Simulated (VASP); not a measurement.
VASP runs on MgI$_{2}$ (atoms displaced from the space group 164 structure) share one base input (PBE GGA, plane waves, VASP's PBE PAW potentials (set 64)) and change the settings named in each case.

### POSCAR
```
MgI2
1.0
  2.1160970000  -3.6825960000   0.0000000000
  2.1160970000   3.6825960000   0.0000000000
  0.0000000000   0.0000000000   6.7694490000
Mg I
1 2
direct
  0.0000000000   0.0000000000   0.0000000000
  0.3333330000   0.6666670000   0.2420000000
  0.6824250000   0.3490910000   0.7580000000
```

### KPOINTS
```
kpoints
0
G
  6 6 3
```

### INCAR
```
ALGO = Normal
EDIFF = 1E-6
ENCUT = 400
GGA = PE
ISIF = 2
ISMEAR = 0
LASPH = .True.
LCHARG = .False.
LMAXMIX = 4
LREAL = .False.
LWAVE = .False.
NELM = 100
PREC = Accurate
SIGMA = 0.05
SYSTEM = MgI2
```

POTCAR, in this order: Mg I (PBE.64 set). Program: vasp_std.

```tsv
change	E(σ→0) (eV/atom)	pressure (GPa)	irreducible k-points
base run	-2.5646	0.35	56
KGAMMA = .TRUE., KSPACING = 0.35, KPOINTS file removed	-2.5637	0.37	38
KGAMMA = .FALSE., KSPACING = 0.4, KPOINTS file removed	-2.5637	0.37	38
KGAMMA = .TRUE., KSPACING = 0.6, KPOINTS file removed	-2.5287	0.80	10
KGAMMA = .FALSE., KSPACING = 0.16, KPOINTS file removed	[?]	[?]	363
KGAMMA = .TRUE., KSPACING = 0.3, KPOINTS file removed	-2.5648	0.35	76
```

Fill in the missing entries.

- KGAMMA = .FALSE., KSPACING = 0.16, KPOINTS file removed, E(σ→0) (eV/atom): -2.5650
- KGAMMA = .FALSE., KSPACING = 0.16, KPOINTS file removed, pressure (GPa): 0.34

Unless said otherwise, spin-orbit coupling is left out, though it shifts the bands of the heavy elements here.

Left out are runs that ran out of time, are held back, or changed the cell or the kind of run, fixed moments of cells without a moment, rows past the twelfth, gaps on odd meshes, pressures of charged cells and columns that move by less than the noise.

The compound is MgI2 in the 1T layered structure. The cell was not relaxed at this level, it is distorted from the ideal structure.
